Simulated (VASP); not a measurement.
Calculation: AM05 GGA, VASP's PBE PAW potentials (set 64) (plane waves; VASP).

VASP input:

**INCAR**
```
SYSTEM  =  Ru
PREC  =  Accurate; ENCUT  =  520; LREAL  =  .False.
LASPH  =  .True.; ICHARG  =  11
EDIFF  =  1E-7; NELM  =  100; ALGO  =  Normal
LMAXMIX  =  4
ISMEAR  =  0; SIGMA  =  0.05
GGA  =  AM
LWAVE  =  .False.; LCHARG  =  .False.; LORBIT  =  11
```

### KPOINTS
```
k-points along high-symmetry lines
10
Line-mode
Reciprocal
  0.000000   0.000000   0.000000 ! GAMMA
 -0.000000   0.500000   0.000000 ! M

 -0.000000   0.500000   0.000000 ! M
 -0.333333   0.666667   0.000000 ! K

 -0.333333   0.666667   0.000000 ! K
  0.000000   0.000000   0.000000 ! GAMMA

  0.000000   0.000000   0.000000 ! GAMMA
  0.000000   0.000000   0.500000 ! A

  0.000000   0.000000   0.500000 ! A
 -0.000000   0.500000   0.500000 ! L

 -0.000000   0.500000   0.500000 ! L
 -0.333333   0.666667   0.500000 ! H

 -0.333333   0.666667   0.500000 ! H
  0.000000   0.000000   0.500000 ! A

 -0.000000   0.500000   0.500000 ! L
 -0.000000   0.500000   0.000000 ! M

 -0.333333   0.666667   0.500000 ! H
 -0.333333   0.666667   0.000000 ! K
```

File POSCAR:
```
Ru
1
    1.3429965704    -2.3261384460     0.0000000000
    1.3429965704     2.3261384460     0.0000000000
    0.0000000000     0.0000000000     4.2369958776
Ru
2
Direct
  0.3333330000   0.6666670000   0.2500000000
  0.6666670000   0.3333330000   0.7500000000
```

POTCAR, in this order: Ru_pv (PBE.64 set). Program: vasp_std. Read from the step before: CHGCAR.

What VASP printed:

File OSZICAR:
```
       N       E                     dE             d eps       ncg     rms          rms(c)
DAV:   1     0.282775302798E+03    0.28278E+03   -0.18359E+04  3272   0.174E+03
DAV:   2    -0.136198033455E+02   -0.29640E+03   -0.29038E+03  3490   0.495E+02
DAV:   3    -0.199251982297E+02   -0.63054E+01   -0.61315E+01  3414   0.767E+01
DAV:   4    -0.199994001183E+02   -0.74202E-01   -0.74016E-01  4324   0.708E+00
DAV:   5    -0.200004748404E+02   -0.10747E-02   -0.10745E-02  3632   0.704E-01
DAV:   6    -0.200005189424E+02   -0.44102E-04   -0.44104E-04  4744   0.902E-02
DAV:   7    -0.200005191341E+02   -0.19171E-06   -0.19120E-06  3168   0.563E-03
DAV:   8    -0.200005191357E+02   -0.15393E-08   -0.15805E-08  2098   0.495E-04
   1 F= -.20000519E+02 E0= -.19999135E+02  d E =-.276855E-02
```

**OUTCAR**
```
 val. band max:       13.5377862017   @ k =  -0.0370   0.5185   0.5000

 cond. band min:      13.5633768196   @ k =  -0.3333   0.6667   0.2222



 k-point     1 :       0.0000    0.0000    0.0000
  band No.  band energies     occupation
      1     -30.5408      2.00000
      2     -29.5243      2.00000
      3     -29.5243      2.00000
      4     -29.3365      2.00000
      5     -29.3365      2.00000
      6     -29.2832      2.00000
      7       4.9220      2.00000
      8       6.7038      2.00000
      9      10.4398      2.00000
     10      10.4398      2.00000
     11      10.6626      2.00000
     12      11.1626      2.00000
     13      11.1627      2.00000
     14      11.6872      2.00000
     15      11.6873      2.00000
     16      14.3881      0.00000
     17      14.3881      0.00000
     18      14.4247      0.00000

 k-point     2 :       0.0000    0.0556    0.0000
  band No.  band energies     occupation
      1     -30.5293      2.00000
      2     -29.5488      2.00000
      3     -29.5327      2.00000
      4     -29.3622      2.00000
      5     -29.3398      2.00000
      6     -29.2886      2.00000
      7       5.0402      2.00000
      8       6.7947      2.00000
      9      10.1931      2.00000
     10      10.5361      2.00000
     11      10.8789      2.00000
     12      11.1095      2.00000
     13      11.2514      2.00000
     14      11.5707      2.00000
     15      11.6121      2.00000
     16      13.2630      2.00000
     17      14.4362      0.00000
     18      15.7082      0.00000

 k-point     3 :       0.0000    0.1111    0.0000
  band No.  band energies     occupation
      1     -30.4953      2.00000
      2     -29.6194      2.00000
      3     -29.5563      2.00000
      4     -29.4353      2.00000
      5     -29.3494      2.00000
      6     -29.3048      2.00000
      7       5.3814      2.00000
      8       7.0437      2.00000
      9       9.8294      2.00000
     10      10.8204      2.00000
...
```

The density is held fixed in this step, so its total energy and stress have no physical meaning. Ru is a metal: the "val. band max" and "cond. band min" are only the highest filled and lowest empty levels at the sampled points of the path, and the space between them is no band gap. The occupations, too, come from these points and not from a uniform mesh.

The compound is Ru in the hcp structure. It was relaxed first.
